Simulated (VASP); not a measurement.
```xyz
2
Lattice="0.0000 3.1573 3.3144 3.2058 0.0000 3.3144 3.2058 3.1573 0.0000" Properties=species:S:1:pos:R:3 pbc="T T T"
Sn     0.0000     0.0000     0.0000
Sn     1.6346     1.5786     1.6572
```

These are PBE GGA, VASP's PBE PAW potentials (set 64) (plane waves; VASP 6.6.1) values and carry that method's errors. Settings: 400 eV cut-off, 4×4×4 Γ-centred mesh, Gaussian smearing of 0.050 eV, potentials Sn_d.

**Question.** Give the force on each atom (eV/Å).

**Answer.** 
```tsv
atom	Fx	Fy	Fz
Sn1	0.203	0.000	0.000
Sn2	-0.203	0.000	0.000
```

**Question.** Give the stress tensor in GPa (positive for a compressed cell).

**Answer.** 
```
 4.78   0.00   0.00
 0.00   5.24  -1.00
 0.00  -1.00   4.14
```
The pressure is its mean diagonal, 4.72 GPa.

The compound is Sn in the diamond structure, grey tin, stable below 13 °C. The cell was not relaxed at this level, atoms are displaced from their ideal sites. The k-mesh is coarse (spacing up to 0.42 per Å, 2π included), so the numbers may not be converged in it. The run is one of a series of settings (KPOINTS 4×4×4 Γ-centred mesh against the base run), some of them coarse on purpose.
